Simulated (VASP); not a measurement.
SnTeS, 6 atoms in the cell. The cell holds a slab with vacuum, 6 atoms: a = 3.590 Å, b = 3.590 Å, c = 25.592 Å, α = 90.00°, β = 90.00°, γ = 120.00°. The cell was built by a generator and needn't be a form met in nature. The cell isn't the ideal one: upper layer slid by (2/6, 1/6) of the cell.

- Program: VASP 6.6.1
- Task: single point
- Functional: PBE
- Dispersion: D3(BJ)
- Potentials or basis: VASP PAW PBE potentials, release 64 (Sn_d, S, Te)
- Cutoff: 520 eV
- k mesh: 9 × 9 × 1
- Occupations: gaussian, width 0.1 eV
- Spin: no spin polarisation
- Dipole correction: yes
- Further INCAR settings: ALGO = Fast; EDIFF = 1e-06; NBANDS = 35

Potentials or basis: VASP PAW PBE potentials, release 64 (Sn_d, S, Te).

Launch:

```bash
$ cat potpaw_PBE.64/Sn_d/POTCAR potpaw_PBE.64/S/POTCAR potpaw_PBE.64/Te/POTCAR > POTCAR
$ mpirun -np 1 vasp_std > vasp.out
```

Hardware: 1 thread of AMD EPYC 9R45 96-Core Processor (Zen 5), on a shared host.

Question: How long does it take, and how much memory?

Answer: Wall time 4.4 min on 1 thread of AMD EPYC 9R45 96-Core Processor (Zen 5) (shared host), peak memory 0.5 GiB. Counts: scf iterations 25, k points 25.
